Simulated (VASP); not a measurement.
# CaZrN2 (P3m1) in VASP: single point with PBE

Aim: the single point of CaZrN2 with PBE.

Everything below comes from runs of VASP 6.6.1. Logs are shortened: lines on timing, memory, paths and dates and some standing lists are left out, and cuts for length are marked.

## 1. The cell of the first run

It takes space group P3m1 (No. 156, trigonal). Conventional cell: a = 3.700 Å, b = 3.700 Å, c = 5.668 Å, α = 90.00°, β = 90.00°, γ = 120.00°. Ca (site symmetry 3m) has 4 N at 2.27 to 2.50 Å within 3.0 Å. Within 2.6 Å of Zr (site symmetry 3m) lie 4 N at 1.93 to 2.19 Å. Within 2.9 Å of N (site symmetry 3m) lie 3 Zr at 2.19 Å and 1 Ca at 2.50 Å. N (site symmetry 3m) has 1 Zr at 1.93 Å and 3 Ca at 2.27 Å within 2.6 Å.

## 2. Single point, PBE

Input file INCAR:

```
SYSTEM = CaZrN2
PREC = Accurate ; ENCUT = 600
EDIFF = 1E-6 ; ISMEAR = 0
SIGMA = 0.01 ; LREAL = .FALSE.
LASPH = .TRUE. ; NELM = 120
ALGO = Normal ; ISIF = 2
LWAVE = .FALSE. ; LCHARG = .FALSE.
GGA = PE ; NBANDS = 24
GGA_COMPAT = .FALSE.
```

Input file KPOINTS:

```
Automatic mesh
0
G
  6 6 2
  0 0 0
```

Input file POSCAR:

```
CaZrN2
1.0
    3.6999865720      0.0000000000      0.0000000000
   -1.8499932860      3.2042823650      0.0000000000
    0.0000000000      0.0000000000      5.6684600042
Ca Zr N
1 1 2
Direct
    0.3333333333      0.6666666667     -0.0207275241
    0.6666666667      0.3333333333      0.5051522406
    0.3333333333      0.6666666667      0.4205121742
    0.6666666667      0.3333333333      0.8450631092
```

Potentials or basis: VASP PAW PBE potentials, release 64 (Ca_sv, Zr_sv, N).

On the command line:

```bash
$ cat potpaw_PBE.64/Ca_sv/POTCAR potpaw_PBE.64/Zr_sv/POTCAR potpaw_PBE.64/N/POTCAR > POTCAR
$ mpirun -np 1 vasp_std > vasp.out
```

OUTCAR:

```text
SYSTEM = CaZrN2
   PREC = Accurate
   ENCUT = 600
   EDIFF = 1E-6
   ISMEAR = 0
   LREAL = .FALSE.
   LASPH = .TRUE.
   NELM = 120
   ISIF = 2
   GGA = PE

 ion  position               nearest neighbor table
   1  0.333  0.667  0.979-   4 2.27   4 2.27   4 2.27   2 3.43   2 3.43   2 3.43
   2  0.667  0.333  0.505-   4 1.93   3 2.19   3 2.19   3 2.19   1 3.43   1 3.43   1 3.43
   3  0.333  0.667  0.421-   2 2.19   2 2.19   2 2.19
   4  0.667  0.333  0.845-   2 1.93   1 2.27   1 2.27   1 2.27

  LATTYP: Found a hexagonal cell.
 ALAT       =     3.6999865720
 C/A-ratio  =     1.5320217773

  Lattice vectors:

 A1 = (   3.6999865720,   0.0000000000,   0.0000000000)
 A2 = (  -1.8499932860,   3.2042823650,   0.0000000000)
 A3 = (   0.0000000000,   0.0000000000,   5.6684600042)

Analysis of symmetry for initial positions (statically):
=====================================================================
 Subroutine PRICEL returns:
 Original cell was already a primitive cell.

 Routine SETGRP: Setting up the symmetry group for a
 hexagonal supercell.

 Subroutine GETGRP returns: Found  6 space group operations
 (whereof  6 operations were pure point group operations)
 out of a pool of 24 trial point group operations.

The static configuration has the point symmetry C_3v.

Analysis of symmetry for dynamics (positions and initial velocities):
=====================================================================
 Subroutine PRICEL returns:
 Original cell was already a primitive cell.

 Routine SETGRP: Setting up the symmetry group for a
 hexagonal supercell.

 Subroutine GETGRP returns: Found  6 space group operations
 (whereof  6 operations were pure point group operations)
 out of a pool of 24 trial point group operations.

The dynamic configuration has the point symmetry C_3v.

 Subroutine INISYM returns: Found  6 space group operations
 (whereof  6 operations are pure point group operations),
 and found     1 'primitive' translations

----------------------------------------------------------------------------------------

                                     Primitive cell

  volume of cell :      67.2041

  direct lattice vectors                    reciprocal lattice vectors
     3.699986572  0.000000000  0.000000000     0.270271251  0.156041180  0.000000000
    -1.849993286  3.204282365  0.000000000     0.000000000  0.312082359  0.000000000
     0.000000000  0.000000000  5.668460004     0.000000000  0.000000000  0.176414758

  length of vectors
     3.699986572  3.699986572  5.668460004     0.312082359  0.312082359  0.176414758

  position of ions in fractional coordinates (direct lattice)
     0.333333333  0.666666667  0.979272476
     0.666666667  0.333333333  0.505152241
     0.333333333  0.666666667  0.420512174
     0.666666667  0.333333333  0.845063109

  ion indices of the primitive-cell ions
   primitive index   ion index
                 1           1
                 2           2
                 3           3
                 4           4

----------------------------------------------------------------------------------------

 KPOINTS: Automatic mesh

Automatic generation of k-mesh.
 Grid dimensions read from file:
 generate k-points for:    6    6    2

 Generating k-lattice:

  Cartesian coordinates                     Fractional coordinates (reciprocal lattice)
     0.045045209  0.026006863  0.000000000     0.166666667  0.000000000  0.000000000
     0.000000000  0.052013727  0.000000000     0.000000000  0.166666667  0.000000000
     0.000000000  0.000000000  0.088207379     0.000000000  0.000000000  0.500000000

  Length of vectors
     0.052013727  0.052013727  0.088207379

  Shift w.r.t. Gamma in fractional coordinates (k-lattice)
     0.000000000  0.000000000  0.000000000

 Subroutine IBZKPT returns following result:
 ===========================================

 Found     14 irreducible k-points:

 Following reciprocal coordinates:
            Coordinates               Weight
  0.000000  0.000000  0.000000      1.000000
  0.166667  0.000000  0.000000      6.000000
  0.333333  0.000000  0.000000      6.000000
  0.500000  0.000000  0.000000      3.000000
  0.166667  0.166667  0.000000      6.000000
  0.333333  0.166667  0.000000     12.000000
  0.333333  0.333333  0.000000      2.000000
  0.000000  0.000000  0.500000      1.000000
  0.166667  0.000000  0.500000      6.000000
  0.333333  0.000000  0.500000      6.000000
  0.500000  0.000000  0.500000      3.000000
  0.166667  0.166667  0.500000      6.000000
  0.333333  0.166667  0.500000     12.000000
  0.333333  0.333333  0.500000      2.000000
   k-points           NKPTS =     14   k-points in BZ     NKDIM =     14   number of bands    NBANDS=     24
   number of dos      NEDOS =    301   number of ions     NIONS =      4
   total plane-waves  NPLWV =  43200
   dimension x,y,z NGX =    30 NGY =   30 NGZ =   48
   dimension x,y,z NGXF=    60 NGYF=   60 NGZF=   96
   ions per type =               1   1   2
   NGX,Y,Z   is equivalent  to a cutoff of  13.48, 13.48, 14.08 a.u.
   NGXF,Y,Z  is equivalent  to a cutoff of  26.96, 26.96, 28.16 a.u.
 SYSTEM =  CaZrN2
   PREC   = accura    normal or accurate (medium, high low for compatibility)
   ISTART =      0    job   : 0-new  1-cont  2-samecut
   ICHARG =      2    charge: 1-file 2-atom 10-const
   ISPIN  =      1    spin polarized calculation?
   LNONCOLLINEAR =      F non collinear calculations
   LSORBIT =      F    spin-orbit coupling
   LASPH  =      T    aspherical Exc in radial PAW
   ENCUT  =  600.0 eV  44.10 Ry    6.64 a.u.   7.39  7.39 11.32*2*pi/ulx,y,z
   NELM   =    120;   NELMIN=  2; NELMDL= -5     # of ELM steps
   EDIFF  = 0.1E-05   stopping-criterion for ELM
   LREAL  =      F    real-space projection
   EDIFFG = 0.1E-04   stopping-criterion for IOM
   NSW    =      0    number of steps for IOM
   IBRION =     -1    ionic relax: 0-MD 1-quasi-New 2-CG
   NFREE  =      0    steps in history (QN), initial steepest desc. (CG)
   ISIF   =      2    stress and relaxation
   ISYM   =      2    0-nonsym 1-usesym 2-fastsym
   POTIM  = 0.5000    time-step for ionic-motion
   TEBEG  =    0.0;   TEEND  =   0.0 temperature during run
   PSTRESS=    0.0 pullay stress
   NELECT =      32.0000    total number of electrons
   NUPDOWN=      -1.0000    fix difference up-down
   EMIN   =  10.00;   EMAX   =-10.00  energy-range for DOS
   EFERMI =   0.00;   METHOD = LEGACY
   ISMEAR =     0;   SIGMA  =   0.01  broadening in eV -4-tet -1-fermi 0-gaus
   EFERMI_NEDOS =   21; number of points for ismear=-14 and -15
   IALGO  =     38    algorithm
   IMIX   =      4    mixing-type and parameters
     AMIX     =   0.40;   BMIX     =  1.00
     AMIX_MAG =   1.60;   BMIX_MAG =  1.00
  volume/ion in A,a.u.               =      16.80       113.38
  Fermi-wavevector in a.u.,A,eV,Ry     =   1.278379  2.415785 22.235346  1.634252
  Thomas-Fermi vector in A             =   2.410925
   LORBIT       =      0    0 simple, 1 ext, 2 COOP (PROOUT), +10 PAW based schemes
   GGA     = PE    functional components
   LHFCALC =     F    Hartree Fock is set to
   AEXX    =    0.0000 exact exchange contribution
   IVDW    =     0    specifies the selected vdW correction
   LEPSILON=     F    determine dielectric tensor
   LRPA    =     F    only Hartree local field effects (RPA)
 non-spin polarized calculation
 Gauss-broadening in eV      SIGMA  =   0.01
  energy-cutoff  :      600.00
  volume of cell :       67.20
 maximum number of plane-waves:      2261
 NGX is ok and might be reduce to    30
   NGX = 15   NGY = 15   NGZ = 23

 number of electron      32.0000001 magnetization

 Free energy of the ion-electron system (eV)
  ---------------------------------------------------
  ext. energy  EPLUGINS =         0.00000000
  ---------------------------------------------------
  free energy    TOTEN  =       -32.34303368 eV

  energy without entropy =      -32.34303368  energy(sigma->0) =      -32.34303368

 E-fermi :   4.0352     XC(G=0):  -9.9413

 val. band max:        3.9032346021   @ k =   0.3333   0.3333   0.5000
 cond. band min:       5.9097165976   @ k =   0.3333   0.3333   0.0000
 fundamental gap:      2.0064819955
 Fermi energy:         4.0352499222

 k-point     1 :       0.0000    0.0000    0.0000
  band No.  band energies     occupation
      1     -43.5244      2.00000
      2     -34.0688      2.00000
      3     -21.8311      2.00000
      4     -21.5384      2.00000
      5     -21.5384      2.00000
      6     -15.2456      2.00000
[... 16 lines left out ...]
     23      11.3595      0.00000
     24      11.7593      0.00000

 k-point     2 :       0.1667    0.0000    0.0000
  band No.  band energies     occupation
      1     -43.5195      2.00000
      2     -34.0619      2.00000
      3     -21.8222      2.00000
      4     -21.6176      2.00000
      5     -21.5547      2.00000
      6     -15.2468      2.00000
[... 16 lines left out ...]
     23      11.0681      0.00000
     24      11.6482      0.00000

 k-point     3 :       0.3333    0.0000    0.0000
  band No.  band energies     occupation
      1     -43.5097      2.00000
      2     -34.0479      2.00000
      3     -21.8082      2.00000
      4     -21.7675      2.00000
      5     -21.5872      2.00000
      6     -15.3786      2.00000
[... 16 lines left out ...]
     23      10.8133      0.00000
     24      11.2966      0.00000
[... 244 lines left out ...]
 k-point    13 :       0.3333    0.1667    0.5000
  band No.  band energies     occupation
      1     -43.5048      2.00000
      2     -34.0409      2.00000
      3     -21.8217      2.00000
      4     -21.7915      2.00000
      5     -21.6382      2.00000
      6     -15.4169      2.00000
[... 16 lines left out ...]
     23      10.8882      0.00000
     24      11.1887      0.00000

 k-point    14 :       0.3333    0.3333    0.5000
  band No.  band energies     occupation
      1     -43.5023      2.00000
      2     -34.0374      2.00000
      3     -21.8073      2.00000
      4     -21.7902      2.00000
      5     -21.6975      2.00000
      6     -15.4029      2.00000
[... 16 lines left out ...]
     23      10.9450      0.00000
     24      11.0797      0.00000

------------------------ aborting loop because EDIFF is reached ----------------------------------------

  FORCE on cell =-STRESS in cart. coord.  units (eV):
  Direction    XX          YY          ZZ          XY          YZ          ZX
  --------------------------------------------------------------------------------------
  -------------------------------------------------------------------------------------
  Total        0.4690727      0.4690727      1.2140217     -0.0000000     -0.0000000      0.0000000
  in kB       11.1829070     11.1829070     28.9428304     -0.0000000     -0.0000000      0.0000000
  external PRESSURE =      17.1028815 kB  Pullay stress =       0.0000000 kB

 VOLUME and BASIS-vectors are now :
 -----------------------------------------------------------------------------
  energy-cutoff  :      600.00
  volume of cell :       67.20
      direct lattice vectors                 reciprocal lattice vectors
     3.699986572  0.000000000  0.000000000     0.270271251  0.156041180  0.000000000
    -1.849993286  3.204282365  0.000000000     0.000000000  0.312082359  0.000000000
     0.000000000  0.000000000  5.668460004     0.000000000  0.000000000  0.176414758

 POSITION                                       TOTAL-FORCE (eV/Angst)
 -----------------------------------------------------------------------------------
     -0.00000      2.13619      5.55097         0.000000      0.000000      0.031740
      1.84999      1.06809      2.86344        -0.000000      0.000000     -0.119726
     -0.00000      2.13619      2.38366        -0.000000     -0.000000     -0.018800
      1.84999      1.06809      4.79021         0.000000     -0.000000      0.106786
 -----------------------------------------------------------------------------------
    total drift:                               -0.000000      0.000000     -0.000038

  FREE ENERGIE OF THE ION-ELECTRON SYSTEM (eV)
  ---------------------------------------------------
  free  energy   TOTEN  =       -32.3430336826 eV

  energy  without entropy=      -32.3430336826  energy(sigma->0) =      -32.34303368
```

It took 62 s on 1 thread of Intel Xeon (Emerald Rapids), shared host; peak memory 0.21 GiB.

What came out:

```yaml
Free_energy: -32.3430 eV
Pressure: 1.7 GPa
Largest_force: 0.120 eV/Å
Band_gap_on_the_k_mesh: 2.01 eV (least direct gap 2.04 eV)
```

Forces on the atoms (eV/Å):
```
Ca   0.000  0.000  0.032
Zr   0.000  0.000 -0.120
N    0.000  0.000 -0.019
N    0.000  0.000  0.107
```

Caveat: the k points lie up to 0.55 Å⁻¹ apart.
